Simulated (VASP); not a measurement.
# TiCl2 (Fm-3m) in VASP: single point with PBEsol

Aim: the single point of TiCl2 with PBEsol.

Program: VASP 6.6.1. These are calculated values, not measurements. Logs are shortened: lines on timing, memory, paths and dates and some standing lists are left out, and cuts for length are marked.

## (1) The cell of the first run

Symmetry: Fm-3m, No. 225, cubic system. The conventional cell has a = 6.117 Å, b = 6.117 Å, c = 6.117 Å, α = 90.00°, β = 90.00°, γ = 90.00°. Ti (site symmetry m-3m) has 8 Cl at 2.65 Å within 3.5 Å. Within 3.5 Å of Cl (site symmetry -43m) lie 4 Ti at 2.65 Å and 6 Cl at 3.06 Å.

## (2) Single point, PBEsol, collinear spin

The input, INCAR:

```
  ALGO = Normal
  EDIFF = 1E-6
  ENCUT = 520
  GGA = PS
  ISIF = 2
  ISMEAR = 0
  ISPIN = 2
  LASPH = True
  LCHARG = True
  LELF = True
  LMAXMIX = 4
  LORBIT = 11
  LREAL = False
  LVHAR = True
  LWAVE = False
  MAGMOM = 1 -1 0 0 0 0
  NBANDS = 39
  NELM = 150
  PREC = Accurate
  SIGMA = 0.02
```

The input, KPOINTS:

```
k-points
0
Gamma
  8 8 4
```

The input, POSCAR:

```
TiCl2
1.0
    0.0000000000      3.0585208701      3.0585208701
    6.1170417403      3.0585208701      3.0585208701
    6.1170417403      6.1170417403      0.0000000000
Ti Cl
2 4
Direct
    0.0000000000      1.0000000000      1.0000000000
    0.0000000000      1.0000000000      0.5000000000
    0.2500000000      0.2500000000      0.0000000000
    0.7500000000      0.7500000000      0.0000000000
    0.2500000000      0.2500000000      0.5000000000
    0.7500000000      0.7500000000      0.5000000000
```

Potentials or basis: VASP PAW PBE potentials, release 64 (Ti_sv, Cl).

Command:

```sh
$ cat potpaw_PBE.64/Ti_sv/POTCAR potpaw_PBE.64/Cl/POTCAR > POTCAR
$ mpirun -np 1 vasp_std > vasp.out
```

OUTCAR:

```text
EDIFF = 1E-6
   ENCUT = 520
   GGA = PS
   ISIF = 2
   ISMEAR = 0
   ISPIN = 2
   LASPH = True
   LORBIT = 11
   LREAL = False
   NELM = 150
   PREC = Accurate

 ion  position               nearest neighbor table
   1  0.000  0.000  0.000-   4 2.65   3 2.65   4 2.65   3 2.65   6 2.65   5 2.65   5 2.65   6 2.65

   2  0.000  0.000  0.500-   6 2.65   5 2.65   6 2.65   5 2.65   4 2.65   3 2.65   3 2.65   4 2.65

   3  0.250  0.250  0.000-   1 2.65   1 2.65   2 2.65   2 2.65
   4  0.750  0.750  0.000-   1 2.65   1 2.65   2 2.65   2 2.65
   5  0.250  0.250  0.500-   2 2.65   2 2.65   1 2.65   1 2.65
   6  0.750  0.750  0.500-   2 2.65   2 2.65   1 2.65   1 2.65

  LATTYP: Found a simple tetragonal cell.
 ALAT       =     4.3254016954
 C/A-ratio  =     1.4142135624

  Lattice vectors:

 A1 = (   0.0000000000,  -3.0585208702,   3.0585208701)
 A2 = (   0.0000000000,  -3.0585208701,  -3.0585208701)
 A3 = (   6.1170417403,   0.0000000000,   0.0000000000)

Analysis of symmetry for initial positions (statically):
=====================================================================
 Subroutine PRICEL returns following result:

  LATTYP: Found a face centered cubic cell.
 ALAT       =     6.1170417403
[... 12 lines left out ...]
 Subroutine GETGRP returns: Found 16 space group operations
 (whereof 16 operations were pure point group operations)
 out of a pool of 16 trial point group operations.

The static configuration has the point symmetry D_4h.

Analysis of symmetry for dynamics (positions and initial velocities):
=====================================================================
 Subroutine PRICEL returns following result:

  LATTYP: Found a face centered cubic cell.
 ALAT       =     6.1170417403
[... 12 lines left out ...]
 Subroutine GETGRP returns: Found 16 space group operations
 (whereof 16 operations were pure point group operations)
 out of a pool of 16 trial point group operations.

The dynamic configuration has the point symmetry D_4h.

Analysis of structural, dynamic, and magnetic symmetry:
=====================================================================
 Subroutine PRICEL returns following result:

  LATTYP: Found a face centered cubic cell.
 ALAT       =     6.1170417403
[... 12 lines left out ...]
 Subroutine GETGRP returns: Found 16 space group operations
 (whereof 16 operations were pure point group operations)
 out of a pool of 16 trial point group operations.

The overall configuration has the point symmetry D_4h.

 Subroutine INISYM returns: Found 16 space group operations
 (whereof 16 operations are pure point group operations),
 and found     2 'primitive' translations

----------------------------------------------------------------------------------------

                                     Primitive cell

  volume of cell :      57.2222

  direct lattice vectors                    reciprocal lattice vectors
    -3.058520870  3.058520870  0.000000000    -0.163477714  0.163477714 -0.163477714
    -3.058520870 -0.000000000  3.058520870    -0.163477714 -0.163477714  0.163477714
     0.000000000  3.058520870  3.058520870     0.163477714  0.163477714  0.163477714

  length of vectors
     4.325401695  4.325401695  4.325401695     0.283151707  0.283151707  0.283151707

  position of ions in fractional coordinates (direct lattice)
     0.000000000  0.000000000  0.000000000
     0.750000000  0.750000000  0.750000000
     0.250000000  0.250000000  0.250000000

  ion indices of the primitive-cell ions
   primitive index   ion index
                 1           1
                 2           3
                 3           4

----------------------------------------------------------------------------------------

 KPOINTS: k-points

Automatic generation of k-mesh.
 Grid dimensions read from file:
 generate k-points for:    8    8    4

 Generating k-lattice:

  Cartesian coordinates                     Fractional coordinates (reciprocal lattice)
    -0.020434714  0.020434714  0.020434714     0.125000000 -0.000000000  0.000000000
     0.020434714 -0.020434714  0.020434714     0.000000000  0.125000000  0.000000000
     0.000000000  0.040869428 -0.040869428     0.000000000  0.000000000  0.250000000

  Length of vectors
     0.035393963  0.035393963  0.057798100

  Shift w.r.t. Gamma in fractional coordinates (k-lattice)
     0.000000000  0.000000000  0.000000000

 Subroutine IBZKPT returns following result:
 ===========================================

 Found     39 irreducible k-points:

 Following reciprocal coordinates:
            Coordinates               Weight
  0.000000  0.000000  0.000000      1.000000
  0.125000  0.000000  0.000000      8.000000
  0.250000  0.000000  0.000000      8.000000
  0.375000  0.000000  0.000000      8.000000
  0.500000  0.000000  0.000000      2.000000
  0.125000  0.125000  0.000000      4.000000
[... 16 lines left out ...]
  0.250000  0.000000  0.250000      8.000000
  0.500000  0.000000  0.250000      4.000000
 [... further k-points ...]
   k-points           NKPTS =     39   k-points in BZ     NKDIM =     39   number of bands    NBANDS=     39
   number of dos      NEDOS =    301   number of ions     NIONS =      6
   total plane-waves  NPLWV = 114688
   dimension x,y,z NGX =    32 NGY =   56 NGZ =   64
   dimension x,y,z NGXF=    64 NGYF=  112 NGZF=  128
   ions per type =               2   4
   NGX,Y,Z   is equivalent  to a cutoff of  12.30, 12.43, 12.30 a.u.
   NGXF,Y,Z  is equivalent  to a cutoff of  24.60, 24.85, 24.60 a.u.
 SYSTEM =  unknown system
   PREC   = accura    normal or accurate (medium, high low for compatibility)
   ISTART =      0    job   : 0-new  1-cont  2-samecut
   ICHARG =      2    charge: 1-file 2-atom 10-const
   ISPIN  =      2    spin polarized calculation?
   LNONCOLLINEAR =      F non collinear calculations
   LSORBIT =      F    spin-orbit coupling
   LASPH  =      T    aspherical Exc in radial PAW
   ENCUT  =  520.0 eV  38.22 Ry    6.18 a.u.   8.04 13.93 16.08*2*pi/ulx,y,z
   NELM   =    150;   NELMIN=  2; NELMDL= -5     # of ELM steps
   EDIFF  = 0.1E-05   stopping-criterion for ELM
   LREAL  =      F    real-space projection
[... 7 lines left out ...]
   TEBEG  =    0.0;   TEEND  =   0.0 temperature during run
   PSTRESS=    0.0 pullay stress
   NELECT =      52.0000    total number of electrons
   NUPDOWN=      -1.0000    fix difference up-down
   EMIN   =  10.00;   EMAX   =-10.00  energy-range for DOS
   EFERMI =   0.00;   METHOD = LEGACY
   ISMEAR =     0;   SIGMA  =   0.02  broadening in eV -4-tet -1-fermi 0-gaus
   EFERMI_NEDOS =   21; number of points for ismear=-14 and -15
   IALGO  =     38    algorithm
   IMIX   =      4    mixing-type and parameters
     AMIX     =   0.40;   BMIX     =  1.00
     AMIX_MAG =   1.60;   BMIX_MAG =  1.00
  volume/ion in A,a.u.               =      19.07       128.72
  Fermi-wavevector in a.u.,A,eV,Ry     =   1.258571  2.378355 21.551653  1.584002
  Thomas-Fermi vector in A             =   2.392174
   LORBIT       =     11    0 simple, 1 ext, 2 COOP (PROOUT), +10 PAW based schemes
   GGA     = PS    functional components
   LHFCALC =     F    Hartree Fock is set to
   AEXX    =    0.0000 exact exchange contribution
   IVDW    =     0    specifies the selected vdW correction
   LEPSILON=     F    determine dielectric tensor
   LRPA    =     F    only Hartree local field effects (RPA)
 spin polarized calculation
 Gauss-broadening in eV      SIGMA  =   0.02
  energy-cutoff  :      520.00
  volume of cell :      114.44
 maximum number of plane-waves:      3144
   NGX = 17   NGY = 27   NGZ = 33

 number of electron      51.9999996 magnetization      -0.0000000

 number of electron      51.9999996 magnetization       0.0000000

 Free energy of the ion-electron system (eV)
  ---------------------------------------------------
  ext. energy  EPLUGINS =         0.00000000
  ---------------------------------------------------
  free energy    TOTEN  =       -31.75581417 eV

  energy without entropy =      -31.75581417  energy(sigma->0) =      -31.75581417

 E-fermi :   6.8069     XC(G=0): -10.2238

 val. band max:        6.7048580239   @ k =   0.0000   0.0000   0.5000
 cond. band min:       7.4131115361   @ k =  -0.2500   0.2500   0.0000
 fundamental gap:      0.7082535123
 Fermi energy:         6.8069279523

 spin component 1

 k-point     1 :       0.0000    0.0000    0.0000
  band No.  band energies     occupation
      1     -50.8670      1.00000
      2     -49.4278      1.00000
      3     -27.2883      1.00000
      4     -27.2707      1.00000
      5     -27.2707      1.00000
      6     -25.8802      1.00000
[... 973 lines left out ...]
     37      12.5231      0.00000
     38      12.5931      0.00000

 [... further k-points ...]

 spin component 2

 k-point     1 :       0.0000    0.0000    0.0000
  band No.  band energies     occupation
      1     -50.8670      1.00000
      2     -49.4278      1.00000
      3     -27.2883      1.00000
      4     -27.2707      1.00000
      5     -27.2707      1.00000
      6     -25.8802      1.00000
[... 973 lines left out ...]
     37      12.5231      0.00000
     38      12.5931      0.00000

 [... further k-points ...]

 [bands above 38 left out]

------------------------ aborting loop because EDIFF is reached ----------------------------------------

  FORCE on cell =-STRESS in cart. coord.  units (eV):
  Direction    XX          YY          ZZ          XY          YZ          ZX
  --------------------------------------------------------------------------------------
  -------------------------------------------------------------------------------------
  Total       -0.1874183      0.3986405      0.3986405     -0.0000000     -0.0000000      0.0000000
  in kB       -2.6237850      5.5808151      5.5808151     -0.0000000     -0.0000000      0.0000000
  external PRESSURE =       2.8459484 kB  Pullay stress =       0.0000000 kB

 VOLUME and BASIS-vectors are now :
 -----------------------------------------------------------------------------
  energy-cutoff  :      520.00
  volume of cell :      114.44
      direct lattice vectors                 reciprocal lattice vectors
     0.000000000  3.058520870  3.058520870    -0.163477714  0.163477714  0.163477714
     6.117041740  3.058520870  3.058520870     0.163477714 -0.163477714  0.163477714
     6.117041740  6.117041740  0.000000000     0.000000000  0.163477714 -0.163477714

 POSITION                                       TOTAL-FORCE (eV/Angst)
 -----------------------------------------------------------------------------------
      0.00000      0.00000      0.00000        -0.000000     -0.000000      0.000000
      3.05852      3.05852      0.00000        -0.000000     -0.000000      0.000000
      1.52926      1.52926      1.52926         0.000000      0.000000      0.000000
      4.58778      4.58778      4.58778        -0.000000     -0.000000     -0.000000
      4.58778      4.58778      1.52926         0.000000      0.000000      0.000000
      7.64630      7.64630      4.58778        -0.000000     -0.000000     -0.000000
 -----------------------------------------------------------------------------------
    total drift:                                0.000000      0.000000      0.000000

  FREE ENERGIE OF THE ION-ELECTRON SYSTEM (eV)
  ---------------------------------------------------
  free  energy   TOTEN  =       -31.7558141749 eV

  energy  without entropy=      -31.7558141749  energy(sigma->0) =      -31.75581417

 total charge

# of ion       s       p       d       tot
------------------------------------------
    1        2.102   6.042   1.978  10.123
    2        2.102   6.042   1.978  10.123
    3        1.590   3.527   0.000   5.116
    4        1.590   3.527   0.000   5.116
    5        1.590   3.527   0.000   5.116
    6        1.590   3.527   0.000   5.116
--------------------------------------------------
tot         10.563  26.191   3.956  40.709

 magnetization (x)

# of ion       s       p       d       tot
------------------------------------------
    1        0.008   0.008   1.512   1.529
    2       -0.008  -0.008  -1.512  -1.529
    3        0.000   0.000   0.000   0.000
    4        0.000   0.000   0.000   0.000
    5        0.000   0.000   0.000   0.000
    6        0.000   0.000   0.000   0.000
--------------------------------------------------
tot          0.000   0.000   0.000   0.000
```

It took 8.8 min on 1 thread of Intel Xeon Platinum 8259CL at 2.50GHz (Skylake/Cascade Lake), shared host; peak memory 0.56 GiB.

What came out:

| Quantity | Value |
| --- | --- |
| Free energy | -31.7558 eV |
| Pressure | 0.3 GPa |
| Band gap on the k mesh | 0.71 eV |
| Net moment | 0.00 μB per cell |
| Site moments | Ti +1.53, -1.53; Cl +0.00 μB |
| Valence electrons inside the program's atomic spheres | Ti 10.12; Cl 5.12 |

Stress tensor (GPa, compression positive):
```
-0.26  0.00  0.00
 0.00  0.56  0.00
 0.00  0.00  0.56
```

Caveat: the PAW data sets were made with another functional, which shifts forces and pressure a little. A k mesh can miss the band edges.
